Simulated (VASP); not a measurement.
Given:

```
CELL_PARAMETERS angstrom
      0.00000     2.14698     2.14698
      2.14698     0.00000     2.14698
      2.14698     2.14698     0.00000
ATOMIC_POSITIONS crystal
  N  0.00000 0.00000 0.00000
  Mo 0.50000 0.50000 0.50000
```

These are PBEsol GGA, VASP's PBE PAW potentials (set 64) (plane waves; VASP) values and carry that method's errors. Numerical set-up: 650 eV cut-off, 13×13×13 Γ-centred mesh, first-order Methfessel-Paxton smearing of 0.10 eV, potentials N Mo_sv.

Finite-difference elastic constants of metals are sensitive to mesh and smearing; shear constants can be off by tens of GPa.

Problem. Give the elastic stiffness tensor with the ions relaxed (GPa, in the frame of the cell).

Solution. 
|  | xx | yy | zz | yz | xz | xy |
|---|---|---|---|---|---|---|
| xx | 713 | 184 | 184 | 0.0 | 0.0 | 0.0 |
| yy | 184 | 713 | 184 | 0.0 | 0.0 | 0.0 |
| zz | 184 | 184 | 713 | 0.0 | 0.0 | 0.0 |
| yz | 0.0 | 0.0 | 0.0 | 11.9 | 0.0 | 0.0 |
| xz | 0.0 | 0.0 | 0.0 | 0.0 | 11.9 | 0.0 |
| xy | 0.0 | 0.0 | 0.0 | 0.0 | 0.0 | 11.9 |

Problem. Predict the Hill bulk modulus, Hill shear modulus, Young's modulus, Poisson's ratio.

Solution. 
```json
{
  "hill_bulk_modulus": "360 GPa",
  "hill_shear_modulus": "661 kbar",
  "Young's modulus": "187 GPa",
  "Poisson's ratio": "0.413"
}
```

The structure was generated: MoN was put into the rocksalt type (Fm-3m), which need not be its known phase. It was relaxed first, which changed the volume by +12 %. The electron count is odd and the run is not spin-polarised, which forces a metal. VASP warned that the highest band is occupied, so more bands are needed.
